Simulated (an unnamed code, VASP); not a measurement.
# BeTe in two plane-wave programs

Aim: how closely do two programs agree when they are given the same cell, functional and k mesh? The cell is generated by rule, not measured, and may not be a known phase. The structure shown is the end of the unnamed-code relaxation below.

Method: plane waves, with VASP 6.6.1 beside it; LDA, in the unnamed code.

### Step 1. The structure

The structure is tetragonal, space group I-4m2 (No. 119). Conventional cell: a = 3.854 Å, b = 3.854 Å, c = 5.635 Å, α = 90.00°, β = 90.00°, γ = 90.00°. Nearest to Be lie 4 Te at 2.39 Å. Nearest to Te lie 4 Be at 2.39 Å. Farther neighbours and most contacts between anions are not listed.

### Step 2. The unnamed code: relaxation, LDA

The unnamed code runs on its default PAW (the set named soft_2) files.

This run makes the geometry at which the two programs are then compared.

input.yaml reads:

```yaml
crystal:
  lattice:
    - [3.854, 0.0, 0.0]
    - [0.0, 3.854, 0.0]
    - [0.0, 0.0, 5.8067346514]
  atoms:
    - { symbol: Be, position: [0.0, 0.0, 0.0] }
    - { symbol: Te, position: [0.5, 0.0, 0.25] }
    - { symbol: Be, position: [0.5, 0.5, 0.5] }
    - { symbol: Te, position: [0.0, 0.5, 0.75] }
kpoints:
  mp_grid: { grid: [6, 6, 4] }
scf:
  occupations: { method: fixed }
  max_iter: 120
hamiltonian:
  xc: lda
output: {}
relax:
  f_tol: 0.01
  max_steps: 40
  cell: { fix: [a, b, angles] }
```

Run with:

```bash
$ dft run input.yaml --threads 4 --pin off --max-ram 10240MiB --backend cpu --events-out ev --progress --plain --runs-dir out
```

Numbers of over 12 decimals in the logs are rounded to 6 here.

The log of the run:

```text
Engine: dft, aarch64-unknown-linux-gnu
Pseudopotentials: kind: paw
Pseudopotential: Be, paw, valence charge 2, recommended cutoff 420 eV (normal), Be.paw
Pseudopotential: Te, paw, valence charge 16, recommended cutoff 420 eV (normal), Te.paw
Functional definition: SPW92
  exchange = slater_x
  correlation = pw_c
Crystal: 4 atoms, lattice volume = 86.249 Å³
Basis set: ecut = 420 eV, 1723 PW (Γ)
Bands: 22, of which v1, the nominal top of the filled ones, is band 18 counted from 1 (17 counted from 0)
Symmetry: 16 space group operations
Space group: I-4m2 (ITA 119), of the structure as read, at distance tolerance 4.4e-5 Å
k-points: 30 of 144 (time reversal used)
Non-local potential: Be, projectors of the file, l = 0: 2, l = 1: 2, l = 2: 1
Non-local potential: Te, projectors of the file, l = 0: 2, l = 1: 2, l = 2: 2, l = 3: 2
PAW form: soft (Blöchl's): semilocal exchange-correlation on the pseudo side does not see the compensation charge
PAW frozen core: Be, regenerated for the run's functional, and the local potential with it (the file was generated under x = pbe(κ = 0.804, μ = 0.219515), c = pbe(β = 0.066725))
PAW frozen core: Te, regenerated for the run's functional, and the local potential with it (the file was generated under x = pbe(κ = 0.804, μ = 0.219515), c = pbe(β = 0.066725))
PAW one-centre angular grid: Be, 110 points (default); XC on 64 Gauss nodes
PAW one-centre angular grid: Te, 590 points (default); XC on 64 Gauss nodes
Initial density: superposition of atomic densities (neutral atoms: chi_scale 0, normalization atom), corrected by the library's trained network
Initial wavefunctions: pseudopotential atomic-orbital guess
Functional: x = slater, c = lda
SCF iter   1: F=—  HF=-13832.253919 eV  |F-HF|=—  |Δ(HF+E_count)|=         —  Δρ=4.94e-3  dr2=1.65e-2  ethr=1.77e-3  ⟨swp⟩=5.4  Hψ=2940  notcnv=0  defer=50
preconditioner: auto → Resta (q_TF=auto, 2.359 Å⁻¹)  ε∞=4.1  [insulator: Δε(μ)=1.569 eV  Ē_g=9.076 eV  n_scr=20 (ndim 8)  ℏωp=16.0 eV  f_vac=0.007  ε∞_Penn≈4.1]
SCF iter   2: F=—  HF=-13832.248711 eV  |F-HF|=—  |Δ(HF+E_count)|=   5.21e-3  Δρ=2.34e-3  dr2=2.44e-3  ethr=4.60e-5  ⟨swp⟩=2.0  Hψ=1030  notcnv=0  defer=60
SCF iter   3: F=—  HF=-13832.247865 eV  |F-HF|=—  |Δ(HF+E_count)|=   8.46e-4  Δρ=4.25e-4  dr2=1.92e-4  ethr=6.78e-6  ⟨swp⟩=2.0  Hψ=1259  notcnv=0  defer=60
SCF iter   4: F=—  HF=-13832.247802 eV  |F-HF|=—  |Δ(HF+E_count)|=   6.31e-5  Δρ=1.81e-4  dr2=2.78e-5  ethr=5.34e-7  ⟨swp⟩=3.0  Hψ=1247  notcnv=0  defer=41
SCF iter   5: F=—  HF=-13832.247795 eV  |F-HF|=—  |Δ(HF+E_count)|=   6.81e-6  Δρ=3.57e-5  dr2=1.99e-6  ethr=7.74e-8  ⟨swp⟩=2.0  Hψ=1200  notcnv=0  defer=6
SCF iter   6: F=-13832.247794 eV  HF=-13832.247794 eV  |F-HF|=1.95e-8  |Δ(HF+E_count)|=   5.68e-7  Δρ=6.21e-6  dr2=4.16e-8  ethr=2.78e-10  ⟨swp⟩=3.4  Hψ=2779  notcnv=0
SCF 1 converged in 6 iterations: F = -13832.247794 eV  dr2 = 4.16e-8
  greatest PAW one-centre occupation: 0.999 electrons in one spin orbital (limit 2), on the Te atom at site 3 (counted from 0), in its partial waves of l = 2
relax step   1: F+E_penalty+E_count = -13832.24779424 eV  Δ(F+E_penalty+E_count) = +0.000e0 eV  max|allowed force component| = 8.359e-17 eV/Å  Δτ_max = 0.0000 Å  P = -0.404 GPa  Ω = 86.249 Å³  fix = [a, b, alpha, beta, gamma]  reactions: a +1.110, b +1.110 GPa  (6 SCF iters, dr2 threshold 1.00e-7 eV, accepted)
[...]
relax step   2: F+E_penalty+E_count = -13832.27043468 eV  Δ(F+E_penalty+E_count) = -2.264e-2 eV  max|allowed force component| = 8.457e-17 eV/Å  Δτ_max = 0.0000 Å  P = +2.576 GPa  Ω = 82.554 Å³  energy of the carried Pulay correction = +7.203e-4 eV  fix = [a, b, alpha, beta, gamma]  reactions: a +3.048, b +3.048 GPa  (5 SCF iters, dr2 threshold 4.00e-7 eV, accepted)
[...]
relax step   3: F+E_penalty+E_count = -13832.27598142 eV  Δ(F+E_penalty+E_count) = -5.547e-3 eV  max|allowed force component| = 3.697e-17 eV/Å  Δτ_max = 0.0000 Å  P = +1.545 GPa  Ω = 83.745 Å³  energy of the carried Pulay correction = +4.845e-4 eV  fix = [a, b, alpha, beta, gamma]  reactions: a +2.350, b +2.350 GPa  (5 SCF iters, dr2 threshold 4.00e-7 eV, accepted)
[...]
relax step   4: F+E_penalty+E_count = -13832.27600014 eV  Δ(F+E_penalty+E_count) = -1.872e-5 eV  max|allowed force component| = 5.139e-17 eV/Å  Δτ_max = 0.0000 Å  P = +1.583 GPa  Ω = 83.699 Å³  energy of the carried Pulay correction = +4.935e-4 eV  fix = [a, b, alpha, beta, gamma]  reactions: a +2.376, b +2.376 GPa  (4 SCF iters, dr2 threshold 1.08e-8 eV, accepted)
[...]
relax step   5: F+E_penalty+E_count = -13832.27554070 eV  Δ(F+E_penalty+E_count) = +4.594e-4 eV  max|allowed force component| = 4.971e-17 eV/Å  Δτ_max = 0.0000 Å  P = +1.581 GPa  Ω = 83.699 Å³  fix = [a, b, alpha, beta, gamma]  reactions: a +2.375, b +2.375 GPa  stress off target by 6.78e-3 GPa on what of the cell is left free  SCF on the basis re-selected at this cell (its energy is not comparable with the rows above)  (5 SCF iters)
basis re-selected at this cell: Δ(F+E_penalty+E_count) = +4.594e-4 eV, ΔP = -0.002 GPa vs the last step (what re-selecting the basis moved, of the pressure what is left beyond the Pulay correction that the steps carried, after the strain that the cell walked since its last selection, with what the two solves' SCF thresholds leave and, on support functions, any second-order correction that the steps lacked; it is no m [...]
SCF converged after 5 iterations
Free energy (F): -13832.275541 eV
Harris-Foulkes:  -13832.275541 eV  (|F-HF|=0.00e0)
Internal energy: -13832.275541 eV  (E = F + TS)
E sigma→0 (E₀):  -13832.275541 eV
Fermi energy:    8.112642 eV
--- Per-component energies (eV) ---
  E_band       = -517.825344
  E_kinetic    = 405.889069
  E_local      = -2643.842799  (includes V_loc(G=0)·N_el)
  E_nonlocal   = -598.343686
  E_hartree    = 1670.984062
  E_xc         = -287.318768
  E_vxc        = -252.089871  (∫ρ·V_xc dr)
  E_paw        = -9132.267035  (= ΣΔE_a)
  E_vpaw       = -771.405714  (= ΣTr[D̂ρ^β])
  E_aug_tail   = -0.000428  (compensation charges beyond the density's cutoff)
  E_ewald      = -3248.793852
  E_core_change = 1.417897  (= ΣΔE_core)
  E_smearing   = -0.000000  (= −TS)
  E_closure    = 0.000000  (closes the sum)
  Σ components = -13832.275541   (vs F -13832.275541, Δ=0.00e0)
--- Forces (eV/Å), atoms counted from 1 ---
  atom   1  Be    -0.00000000    -0.00000000     0.00000000
  atom   2  Te    -0.00000000    -0.00000000     0.00000000
  atom   3  Be    -0.00000000    -0.00000000     0.00000000
  atom   4  Te    -0.00000000    -0.00000000     0.00000000
  max |Σ_I F_I| component: 2.17e-16 eV/Å
--- Stress (GPa, compression-positive) ---
        2.374658       0.000000       0.000000
        0.000000       2.374658      -0.000000
        0.000000      -0.000000      -0.006775
  P = ⅓ Tr σ = 1.5808 GPa (15.808 kbar)
--- Relaxed structure (4 steps of the walk, 4 accepted, 1 SCFs on fresh bases) ---
  F+E_penalty+E_count = -13832.27554070 eV   max|allowed force component| = 4.971e-17 eV/Å   (the final SCF, on the basis selected at the relaxed cell)
  cell:  # Å, volume = 83.6991 Å³
    - [3.854, 0, 0]
    - [0, 3.854, 0]
    - [0, 0, 5.635044]
  atoms:
    - { symbol: Be, position: [0, 0, 0] }
    - { symbol: Te, position: [0.5, 0, 0.25] }
    - { symbol: Be, position: [0.5, 0.5, 0.5] }
    - { symbol: Te, position: [0, 0.5, 0.75] }
```

Run time: 4.6 s. Hardware: 4 threads of Arm Neoverse V2, shared host; peak memory 0.34 GiB.

### Step 3. VASP: single point, LDA

The same cell, functional (in two slightly different forms) and mesh now go to VASP, with its own data sets.

Lines of VASP's logs that name or quote its potential files are left out.

INCAR reads:

```
PREC     = Accurate       # precision mode
ENCUT    = 520            # plane-wave cutoff, eV
EDIFF    = 1E-6           # SCF threshold, eV
ISMEAR   = 0              # smearing method
SIGMA    = 0.01           # smearing width, eV
LREAL    = False          # projectors in reciprocal space
LASPH    = True           # aspherical terms in the spheres
NELM     = 100            # most SCF steps
ALGO     = Normal         # electronic algorithm
ISIF     = 2              # what is computed and relaxed
LWAVE    = False          # write WAVECAR
LCHARG   = False          # write CHGCAR
NBANDS   = 16             # bands
```

POSCAR reads:

```
BeTe
1.0
    3.8540000000      0.0000000000      0.0000000000
    0.0000000000      3.8540000000      0.0000000000
    0.0000000000      0.0000000000      5.6350439887
Be Te
2 2
Direct
    0.0000000000      0.0000000000      0.0000000000
    0.5000000000      0.5000000000      0.5000000000
    0.5000000000      0.0000000000      0.2500000000
    0.0000000000      0.5000000000      0.7500000000
```

KPOINTS reads:

```
Automatic mesh
0
Gamma
  6 6 4
```

Potentials, in the order of the species: Be and Te (LDA family, release 64).

Run with:

```bash
$ mpirun -np 1 vasp_std > vasp.out
```

The log of the run:

```text
[banner, memory and clock lines left out]
POSCAR found type information on POSCAR BeTe
 POSCAR found :  2 types and       4 ions
 LDA part: xc-table for (Slater(with rela. corr.)+CA(PZ))
 , standard interpolation
 POSCAR, INCAR and KPOINTS ok, starting setup
 FFT: planning ... GRIDC
 FFT: planning ... GRID_SOFT
 FFT: planning ... GRID
 WAVECAR not read
 entering main loop
N       E                     dE             d eps       ncg     rms          rms(c)
DAV:   1     0.499634337359E+02    0.49963E+02   -0.59510E+03   960   0.816E+02
DAV:   2    -0.140621841078E+02   -0.64026E+02   -0.57824E+02  1280   0.126E+02
DAV:   3    -0.178412863017E+02   -0.37791E+01   -0.37542E+01  1352   0.329E+01
DAV:   4    -0.179009752248E+02   -0.59689E-01   -0.59683E-01  1224   0.473E+00
DAV:   5    -0.179018591735E+02   -0.88395E-03   -0.88395E-03  1304   0.505E-01    0.660E+00
DAV:   6    -0.175392355082E+02    0.36262E+00   -0.19858E-01  1088   0.228E+00    0.389E+00
DAV:   7    -0.174245036302E+02    0.11473E+00   -0.22244E-01  1152   0.231E+00    0.589E-01
DAV:   8    -0.174219704244E+02    0.25332E-02   -0.11134E-02  1048   0.663E-01    0.147E-01
DAV:   9    -0.174221013659E+02   -0.13094E-03   -0.72618E-04  1240   0.153E-01    0.322E-02
DAV:  10    -0.174221068642E+02   -0.54983E-05   -0.21218E-05  1224   0.258E-02    0.224E-02
DAV:  11    -0.174221126536E+02   -0.57894E-05   -0.47388E-06  1120   0.118E-02    0.389E-03
DAV:  12    -0.174221125023E+02    0.15131E-06   -0.26078E-07   664   0.280E-03
   1 F= -.17422113E+02 E0= -.17422113E+02  d E =-.100568E-45
```

Parts of OUTCAR (step 3):

```text
 ion  position               nearest neighbor table
   1  0.000  0.000  0.000-   3 2.39   4 2.39   4 2.39   3 2.39
   2  0.500  0.500  0.500-   3 2.39   4 2.39   3 2.39   4 2.39
   3  0.500  0.000  0.250-   1 2.39   2 2.39   2 2.39   1 2.39
   4  0.000  0.500  0.750-   1 2.39   2 2.39   1 2.39   2 2.39

   2 primitive cells build up your supercell.

   2 primitive cells build up your supercell.

----------------------------------------------------------------------------------------

  volume of cell :      41.8495

  direct lattice vectors                    reciprocal lattice vectors
     1.927000000 -1.927000000 -2.817521994     0.259470680  0.000000000 -0.177460904
    -1.927000000  1.927000000 -2.817521994     0.000000000  0.259470680 -0.177460904
     1.927000000  1.927000000  2.817521994     0.259470680  0.259470680  0.000000000

 Following reciprocal coordinates:
            Coordinates               Weight
  0.000000  0.000000  0.000000      1.000000
  0.166667  0.000000  0.000000      4.000000
  0.333333  0.000000  0.000000      4.000000
  0.500000  0.000000  0.000000      2.000000
  0.166667  0.166667  0.000000      4.000000
  0.333333  0.166667  0.000000      8.000000
  0.500000  0.166667  0.000000      4.000000
  0.333333  0.333333  0.000000      4.000000
  0.500000  0.333333  0.000000      4.000000
  0.500000  0.500000  0.000000      1.000000
  0.000000  0.000000  0.250000      2.000000
  0.166667  0.000000  0.250000      8.000000
  0.333333  0.000000  0.250000      8.000000
[...]
13      10.2168      0.00000
     14      12.1594      0.00000
     15      13.1860      0.00000
     16      13.4863      0.00000

 k-point    13 :       0.3333    0.0000    0.2500
  band No.  band energies     occupation
      1      -6.1753      2.00000
      2      -5.3491      2.00000
      3       0.1933      2.00000
      4       1.2976      2.00000
      5       2.5114      2.00000
      6       3.9328      2.00000
      7       4.3936      2.00000
      8       5.0005      2.00000
      9       9.0331      0.00000
     10       9.1175      0.00000
     11      10.2189      0.00000
     12      10.3678      0.00000
     13      11.4575      0.00000
     14      11.9339      0.00000
     15      13.0587      0.00000
     16      13.2080      0.00000

 k-point    14 :       0.5000    0.0000    0.2500
  band No.  band energies     occupation
      1      -5.6010      2.00000
      2      -5.6010      2.00000
      3       0.1813      2.00000
      4       0.1813      2.00000
      5       3.3373      2.00000
      6       3.3373      2.00000
      7       4.5744      2.00000
      8       4.5744      2.00000
      9       9.5902      0.00000
     10       9.5902      0.00000
     11      10.3071      0.00000
     12      10.3071      0.00000
     13      10.7222      0.00000
     14      10.7222      0.00000
     15      13.6389      0.00000
     16      13.6389      0.00000

 k-point    15 :       0.1667    0.1667    0.2500
  band No.  band energies     occupation
      1      -6.4900      2.00000
      2      -5.3583      2.00000
      3       0.8140      2.00000
      4       2.2981      2.00000
      5       2.8146      2.00000
      6       3.0241      2.00000
      7       3.9417      2.00000
      8       5.1302      2.00000
      9       9.4668      0.00000
     10       9.7031      0.00000
     11       9.9430      0.00000
     12      10.4662      0.00000
     13      10.8195      0.00000
     14      11.6037      0.00000
     15      11.8987      0.00000
     16      13.9356      0.00000

 [... further k-points ...]

------------------------ aborting loop because EDIFF is reached ----------------------------------------

  FORCE on cell =-STRESS in cart. coord.  units (eV):
  Direction    XX          YY          ZZ          XY          YZ          ZX
  --------------------------------------------------------------------------------------
  augment   -54.07763   -54.07763   -53.98653    -0.00000    -0.00000    -0.00000
  -------------------------------------------------------------------------------------
  Total        1.3990485      1.3990485      0.1584028      0.0000000      0.0000000      0.0000000
  in kB       26.7807433     26.7807433      3.0321635      0.0000000      0.0000000      0.0000000
  external PRESSURE =      18.8645500 kB  Pullay stress =       0.0000000 kB

 VOLUME and BASIS-vectors are now :
 -----------------------------------------------------------------------------
  energy-cutoff  :      520.00
  volume of cell :       83.70
      direct lattice vectors                 reciprocal lattice vectors
     3.854000000  0.000000000  0.000000000     0.259470680  0.000000000  0.000000000
     0.000000000  3.854000000  0.000000000     0.000000000  0.259470680  0.000000000
     0.000000000  0.000000000  5.635043989     0.000000000  0.000000000  0.177460904

 POSITION                                       TOTAL-FORCE (eV/Angst)
 -----------------------------------------------------------------------------------
      0.00000      0.00000      0.00000         0.000000     -0.000000     -0.000000
      1.92700      1.92700      2.81752         0.000000     -0.000000     -0.000000
      1.92700      0.00000      1.40876        -0.000000      0.000000     -0.000000
      0.00000      1.92700      4.22628        -0.000000      0.000000      0.000000
 -----------------------------------------------------------------------------------
    total drift:                                0.000000     -0.000000     -0.000000

  FREE ENERGIE OF THE ION-ELECTRON SYSTEM (eV)
  ---------------------------------------------------
  free  energy   TOTEN  =       -17.4221125023 eV

  energy  without entropy=      -17.4221125023  energy(sigma->0) =      -17.42211250

[... 9 further parts left out ...]
```

The run ends at a pressure of 1.89 GPa.

### Step 4. Differences

Known differences besides the potentials themselves: the two LDA forms differ slightly; fixed occupations in the unnamed code, narrow Gaussian smearing in VASP; the data sets hold 36 valence electrons in the unnamed code (on its default PAW (the set named soft_2) files) and 16 in VASP; the cutoff is 420 eV in the unnamed code and 520 eV in VASP; VASP's log shows a relativistic correction to its local exchange, the unnamed code's none; the unnamed code's pressure holds a Pulay correction, VASP's none. Total energies have different zeros and are not compared.

Compared:

| quantity | unnamed code | VASP | difference |
| --- | --- | --- | --- |
| pressure (GPa) | 1.58 | 1.89 | -0.31 |
| gap on the k mesh (eV) | 1.586 | 1.564 | +0.021 |

A gap on the mesh is an upper bound, since the band edges may lie between its points.

### Step 5. Summary of results

```yaml
difference_in_gap_on_the_k_mesh_single_point_lda: 0.021 eV
```

**Reading.** The difference in gap on the k mesh is 0.021 eV (single point, LDA), within the 0.08 eV picked in this series as the mark of a large difference. The data sets hold unlike numbers of valence electrons (36 in the unnamed code and 16 in VASP), so part of the differences may come from the potentials. 1 further pair of this series is not shown here. Such differences can come from data sets, numerical settings and the points named under the comparisons, not from the functional's error against experiment.

[Lines on the potential files, build, host, timing and source positions are cut from VASP's logs without a mark.]

[Logs are printed without paths, hosts, clocks, repeated set-up lines and the standing remarks that a program may print on its own settings, such as how far it seeks lower states.]

[Hosts, paths, dates, database ids (printed as entryN), source tags and the programs' standing remarks are cut or masked in the printed files.]

[VASP runs that did not converge can be left out without a line of their own.]
